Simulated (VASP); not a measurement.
# PrC (P1) in VASP: single point with PBE

Aim: the single point of PrC with PBE.

All numbers are computed with VASP 6.6.1; they aren't measurements. Logs are shortened: lines on timing, memory, paths and dates and some standing lists are left out, and cuts for length are marked.

## (1) The structure

The typed cell holds 2 atoms: a = 3.477 Å, b = 3.467 Å, c = 3.393 Å, α = 90.57°, β = 89.40°, γ = 120.13°.

The cell was built by a generator and needn't be a form met in nature.

## (2) Single point, PBE

INCAR reads:

```
PREC = Accurate ; ENCUT = 520
EDIFF = 1E-6 ; ISMEAR = -1
SIGMA = 0.1 ; LREAL = F
LASPH = T ; NELM = 100
ALGO = Normal ; ISIF = 2
LWAVE = F ; LCHARG = T
GGA = PE ; LELF = T
LVHAR = T ; NBANDS = 16
```

KPOINTS reads:

```
Automatic mesh
0
Gamma
  6 6 5
  0.5 0 0.5
```

POSCAR reads:

```
PrC
1.0
    3.4772450000     -0.0010650000      0.0182060000
   -1.7395450000      2.9989930000     -0.0172240000
    0.0177720000     -0.0091540000      3.3927700000
Pr C
1 1
Direct
    0.9971070000      0.0122030000      0.9807220000
    0.6293110000      0.3362530000      0.4892270000
```

Potentials or basis: VASP PAW PBE potentials, release 64 (Pr, C).

The run is started by

```sh
$ cat potpaw_PBE.64/Pr/POTCAR potpaw_PBE.64/C/POTCAR > POTCAR
$ mpirun -np 1 vasp_std > vasp.out
```

OUTCAR:

```text
PREC = Accurate
   ENCUT = 520
   EDIFF = 1E-6
   ISMEAR = -1
   LREAL = F
   LASPH = T
   NELM = 100
   ISIF = 2
   GGA = PE

 ion  position               nearest neighbor table
   1  0.997  0.012  0.981-   2 2.52   2 2.58   2 2.62   2 2.67   2 2.68   2 2.69
   2  0.629  0.336  0.489-   1 2.52   1 2.58   1 2.62   1 2.67   1 2.68   1 2.69

  LATTYP: Found a triclinic cell.
 ALAT       =     3.4772928238
 B/A-ratio  =     0.9965042327
 C/A-ratio  =     0.9757098603
 COS(alpha) =     0.0005759371
 COS(beta)  =     0.0104744523
 COS(gamma) =     0.5012105006

  Lattice vectors:

 A1 = (   3.4772450000,  -0.0010650000,   0.0182060000)
 A2 = (   1.7377000000,   2.9979280000,   0.0009820000)
 A3 = (   0.0177720000,  -0.0091540000,   3.3927700000)

Analysis of symmetry for initial positions (statically):
=====================================================================
 Subroutine PRICEL returns:
 Original cell was already a primitive cell.

 Routine SETGRP: Setting up the symmetry group for a
 triclinic supercell.

 Subroutine GETGRP returns: Found  1 space group operations
 (whereof  1 operations were pure point group operations)
 out of a pool of  2 trial point group operations.

The static configuration has the point symmetry C_1 .

Analysis of symmetry for dynamics (positions and initial velocities):
=====================================================================
 Subroutine PRICEL returns:
 Original cell was already a primitive cell.

 Routine SETGRP: Setting up the symmetry group for a
 triclinic supercell.

 Subroutine GETGRP returns: Found  1 space group operations
 (whereof  1 operations were pure point group operations)
 out of a pool of  2 trial point group operations.

The dynamic configuration has the point symmetry C_1 .

 Subroutine INISYM returns: Found  1 space group operations
 (whereof  1 operations are pure point group operations),
 and found     1 'primitive' translations

----------------------------------------------------------------------------------------

                                     Primitive cell

  volume of cell :      35.3731

  direct lattice vectors                    reciprocal lattice vectors
     3.477245000 -0.001065000  0.018206000     0.287640623  0.166837872 -0.001056575
    -1.739545000  2.998993000 -0.017224000     0.000097437  0.333506942  0.000899321
     0.017772000 -0.009154000  3.392770000    -0.001543019  0.000797836  0.294754648

  length of vectors
     3.477292824  3.467026462  3.392828895     0.332525367  0.333508169  0.294759766

  position of ions in fractional coordinates (direct lattice)
     0.997107000  0.012203000  0.980722000
     0.629311000  0.336253000  0.489227000

  ion indices of the primitive-cell ions
   primitive index   ion index
                 1           1
                 2           2

----------------------------------------------------------------------------------------

 KPOINTS: Automatic mesh

Automatic generation of k-mesh.
 Grid dimensions read from file:
 generate k-points for:    6    6    5

 Generating k-lattice:

  Cartesian coordinates                     Fractional coordinates (reciprocal lattice)
     0.047940104  0.027806312 -0.000176096     0.166666667 -0.000000000  0.000000000
     0.000016239  0.055584490  0.000149887     0.000000000  0.166666667  0.000000000
    -0.000308604  0.000159567  0.058950930     0.000000000 -0.000000000  0.200000000

  Length of vectors
     0.055420895  0.055584695  0.058951953

  Shift w.r.t. Gamma in fractional coordinates (k-lattice)
     0.500000000  0.000000000  0.500000000

 Subroutine IBZKPT returns following result:
 ===========================================

 Found     90 irreducible k-points:

 Following reciprocal coordinates:
            Coordinates               Weight
  0.083333  0.000000  0.100000      2.000000
  0.250000  0.000000  0.100000      2.000000
  0.416667  0.000000  0.100000      2.000000
 -0.416667  0.000000  0.100000      2.000000
 -0.250000 -0.000000  0.100000      2.000000
 -0.083333  0.000000  0.100000      2.000000
[... 16 lines left out ...]
 -0.250000  0.500000  0.100000      2.000000
 -0.083333  0.500000  0.100000      2.000000
 [... further k-points ...]
   k-points           NKPTS =     90   k-points in BZ     NKDIM =     90   number of bands    NBANDS=     16
   number of dos      NEDOS =    301   number of ions     NIONS =      2
   total plane-waves  NPLWV =  21952
   dimension x,y,z NGX =    28 NGY =   28 NGZ =   28
   dimension x,y,z NGXF=    56 NGYF=   56 NGZF=   56
   ions per type =               1   1
   NGX,Y,Z   is equivalent  to a cutoff of  13.39, 13.43, 13.72 a.u.
   NGXF,Y,Z  is equivalent  to a cutoff of  26.77, 26.85, 27.44 a.u.
 SYSTEM =  unknown system
   PREC   = accura    normal or accurate (medium, high low for compatibility)
   ISTART =      0    job   : 0-new  1-cont  2-samecut
   ICHARG =      2    charge: 1-file 2-atom 10-const
   ISPIN  =      1    spin polarized calculation?
   LNONCOLLINEAR =      F non collinear calculations
   LSORBIT =      F    spin-orbit coupling
   LASPH  =      T    aspherical Exc in radial PAW
   ENCUT  =  520.0 eV  38.22 Ry    6.18 a.u.   6.47  6.45  6.31*2*pi/ulx,y,z
   NELM   =    100;   NELMIN=  2; NELMDL= -5     # of ELM steps
   EDIFF  = 0.1E-05   stopping-criterion for ELM
   LREAL  =      F    real-space projection
   EDIFFG = 0.1E-04   stopping-criterion for IOM
   NSW    =      0    number of steps for IOM
   IBRION =     -1    ionic relax: 0-MD 1-quasi-New 2-CG
   NFREE  =      0    steps in history (QN), initial steepest desc. (CG)
   ISIF   =      2    stress and relaxation
   ISYM   =      2    0-nonsym 1-usesym 2-fastsym
   POTIM  = 0.5000    time-step for ionic-motion
   TEBEG  =    0.0;   TEEND  =   0.0 temperature during run
   PSTRESS=    0.0 pullay stress
   NELECT =      17.0000    total number of electrons
   NUPDOWN=      -1.0000    fix difference up-down
   EMIN   =  10.00;   EMAX   =-10.00  energy-range for DOS
   EFERMI =   0.00;   METHOD = LEGACY
   ISMEAR =    -1;   SIGMA  =   0.10  broadening in eV -4-tet -1-fermi 0-gaus
   EFERMI_NEDOS =   21; number of points for ismear=-14 and -15
   IALGO  =     38    algorithm
   IMIX   =      4    mixing-type and parameters
     AMIX     =   0.40;   BMIX     =  1.00
     AMIX_MAG =   1.60;   BMIX_MAG =  1.00
  volume/ion in A,a.u.               =      17.69       119.35
  Fermi-wavevector in a.u.,A,eV,Ry     =   1.282331  2.423254 22.373052  1.644373
  Thomas-Fermi vector in A             =   2.414649
   LORBIT       =      0    0 simple, 1 ext, 2 COOP (PROOUT), +10 PAW based schemes
   GGA     = PE    functional components
   LHFCALC =     F    Hartree Fock is set to
   AEXX    =    0.0000 exact exchange contribution
   IVDW    =     0    specifies the selected vdW correction
   LEPSILON=     F    determine dielectric tensor
   LRPA    =     F    only Hartree local field effects (RPA)
 non-spin polarized calculation
  energy-cutoff  :      520.00
  volume of cell :       35.37
 maximum number of plane-waves:       968
 NGX is ok and might be reduce to    28
   NGX = 13   NGY = 13   NGZ = 13

 number of electron      17.0000000 magnetization

 Free energy of the ion-electron system (eV)
  ---------------------------------------------------
  ext. energy  EPLUGINS =         0.00000000
  ---------------------------------------------------
  free energy    TOTEN  =       -13.96021194 eV

  energy without entropy =      -13.68259540  energy(sigma->0) =      -13.82140367

 E-fermi :   6.8207     XC(G=0): -11.1471

 val. band max:        6.8204379463   @ k =  -0.0833   0.1667   0.3000
 cond. band min:       6.8249338231   @ k =   0.4167   0.1667   0.5000
 fundamental gap:      0.0044958769
 Fermi energy:         6.8207381768

 k-point     1 :       0.0833    0.0000    0.1000
  band No.  band energies     occupation
      1     -28.6819      2.00000
      2     -10.2770      2.00000
      3     -10.0908      2.00000
      4      -9.9577      2.00000
      5      -2.4176      2.00000
      6       5.6673      1.99998
[... 8 lines left out ...]
     15       7.5068      0.00209
     16       8.8511      0.00000

 k-point     2 :       0.2500    0.0000    0.1000
  band No.  band energies     occupation
      1     -28.5923      2.00000
      2     -10.9106      2.00000
      3     -10.1338      2.00000
      4     -10.1191      2.00000
      5      -1.7108      2.00000
      6       4.6344      2.00000
[... 8 lines left out ...]
     15       7.9729      0.00002
     16       8.1188      0.00000

 k-point     3 :       0.4167    0.0000    0.1000
  band No.  band energies     occupation
      1     -28.5000      2.00000
      2     -11.5995      2.00000
      3     -10.2857      2.00000
      4      -9.9894      2.00000
      5      -1.1363      2.00000
      6       3.9697      2.00000
[... 8 lines left out ...]
     15       7.8080      0.00010
     16       8.3742      0.00000

 k-point     4 :      -0.4167    0.0000    0.1000
  band No.  band energies     occupation
      1     -28.4999      2.00000
      2     -11.6010      2.00000
      3     -10.2860      2.00000
      4      -9.9914      2.00000
      5      -1.1273      2.00000
      6       4.0155      2.00000
[... 8 lines left out ...]
     15       7.8150      0.00010
     16       8.3832      0.00000
[... 324 lines left out ...]
 k-point    22 :      -0.4167    0.5000    0.1000
  band No.  band energies     occupation
      1     -28.4881      2.00000
      2     -11.5803      2.00000
      3     -10.3996      2.00000
      4      -9.9877      2.00000
      5      -1.1986      2.00000
      6       4.1159      2.00000
[... 8 lines left out ...]
     15       7.8738      0.00005
     16       8.5934      0.00000

 k-point    23 :      -0.2500    0.5000    0.1000
  band No.  band energies     occupation
      1     -28.4862      2.00000
      2     -11.3444      2.00000
      3     -10.7176      2.00000
      4      -9.9837      2.00000
      5      -1.0518      2.00000
      6       4.5786      2.00000
[... 8 lines left out ...]
     15       7.7407      0.00020
     16       9.2863      0.00000

 k-point    24 :      -0.0833    0.5000    0.1000
  band No.  band energies     occupation
      1     -28.4841      2.00000
      2     -11.6011      2.00000
      3     -10.4144      2.00000
      4      -9.9782      2.00000
      5      -1.1445      2.00000
      6       4.0986      2.00000
[... 8 lines left out ...]
     15       7.8368      0.00008
     16       8.6448      0.00000

 [... further k-points ...]

------------------------ aborting loop because EDIFF is reached ----------------------------------------

  FORCE on cell =-STRESS in cart. coord.  units (eV):
  Direction    XX          YY          ZZ          XY          YZ          ZX
  --------------------------------------------------------------------------------------
  -------------------------------------------------------------------------------------
  Total       -0.8762909     -0.6822067     -4.4148681     -0.1932594     -0.0532965      0.0473185
  in kB      -39.6904461    -30.8996569   -199.9656460     -8.7534304     -2.4139935      2.1432297
  external PRESSURE =     -90.1852497 kB  Pullay stress =       0.0000000 kB

 VOLUME and BASIS-vectors are now :
 -----------------------------------------------------------------------------
  energy-cutoff  :      520.00
  volume of cell :       35.37
      direct lattice vectors                 reciprocal lattice vectors
     3.477245000 -0.001065000  0.018206000     0.287640623  0.166837872 -0.001056575
    -1.739545000  2.998993000 -0.017224000     0.000097437  0.333506942  0.000899321
     0.017772000 -0.009154000  3.392770000    -0.001543019  0.000797836  0.294754648

 POSITION                                       TOTAL-FORCE (eV/Angst)
 -----------------------------------------------------------------------------------
      3.46339      0.02656      3.34531        -0.062438     -0.020075      0.009460
      1.61204      1.00327      1.66550         0.062438      0.020075     -0.009460
 -----------------------------------------------------------------------------------
    total drift:                                0.000130     -0.000224      0.000141

  FREE ENERGIE OF THE ION-ELECTRON SYSTEM (eV)
  ---------------------------------------------------
  free  energy   TOTEN  =       -13.9602119430 eV

  energy  without entropy=      -13.6825953997  energy(sigma->0) =      -13.82140367
```

It took 78 s on 1 thread of AMD EPYC 7R13 (Zen 3), shared host; peak memory 0.18 GiB.

What came out:

* Free energy: -13.9602 eV
* Pressure: -9.0 GPa
* Largest force: 0.066 eV/Å
* Band gap on the k mesh: none (metal or under the smearing width)

Forces in eV/Å, atoms in the order of the input:
```
Pr  -0.062 -0.020  0.009
C    0.062  0.020 -0.009
```

Caveat: the k mesh is coarse (spacing up to 0.37 Å⁻¹), so the values aren't converged; without U or exact exchange the f levels are misplaced, which can close gaps and shift moments and volumes. Spin-orbit coupling is left out, which matters for the levels of Pr.
